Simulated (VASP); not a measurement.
OSZICAR of a VASP run on ZnCu (space group Pm-3m):

**OSZICAR**
```
       N       E                     dE             d eps       ncg     rms          rms(c)
DAV:   1     0.884967036405E+02    0.88497E+02   -0.83621E+03  1113   0.170E+03
DAV:   2    -0.419417308177E+01   -0.92691E+02   -0.90270E+02  1064   0.280E+02
DAV:   3    -0.605236639764E+01   -0.18582E+01   -0.18553E+01  1281   0.534E+01
DAV:   4    -0.606305649153E+01   -0.10690E-01   -0.10688E-01  1197   0.346E+00
DAV:   5    -0.606319898098E+01   -0.14249E-03   -0.14249E-03  1311   0.432E-01    0.996E+00
DAV:   6    -0.581375866456E+01    0.24944E+00   -0.16605E+01  1155   0.105E+02    0.581E+00
DAV:   7    -0.494492348607E+01    0.86884E+00   -0.37555E+00  1146   0.102E+02    0.249E+00
DAV:   8    -0.494489265040E+01    0.30836E-04   -0.16566E-01  1299   0.515E+00    0.136E+00
DAV:   9    -0.493478896629E+01    0.10104E-01   -0.18279E-02  1286   0.342E+00    0.601E-02
DAV:  10    -0.493479698998E+01   -0.80237E-05   -0.50157E-04  1431   0.243E-01    0.312E-02
DAV:  11    -0.493479895718E+01   -0.19672E-05   -0.98889E-06  1426   0.937E-02    0.866E-03
DAV:  12    -0.493479772514E+01    0.12320E-05   -0.11968E-06   743   0.281E-02    0.131E-03
DAV:  13    -0.493479754153E+01    0.18361E-06   -0.23192E-07   672   0.105E-02
   1 F= -.49347975E+01 E0= -.49347625E+01  d E =-.700091E-04
```

**Question.** Which electronic solver shows in the log?

**Answer.** It is blocked Davidson (ALGO = Normal, or the opening steps of other solvers). The INCAR had ALGO = Normal.

**Question.** Can the final energy be trusted as converged?

**Answer.** The electronic loop converged, which doesn't show that the energy is converged with k-mesh or cutoff. It stopped with EDIFF = 1E-6, NELM = 100 (PBE GGA, plane waves, VASP's PBE PAW potentials (set 64)).

The structure comes from a computed database's ZnCu entry; how it stands against other phases isn't given here. The cell was not relaxed at this level and is compressed, with a computed pressure of about 9.5 GPa. The run is one of a series of settings (SIGMA = 0.03, KPOINTS 9×9×9 Γ-centred mesh against the base run), some of them coarse on purpose. The electron count is odd and the run is not spin-polarised, which forces a metal.
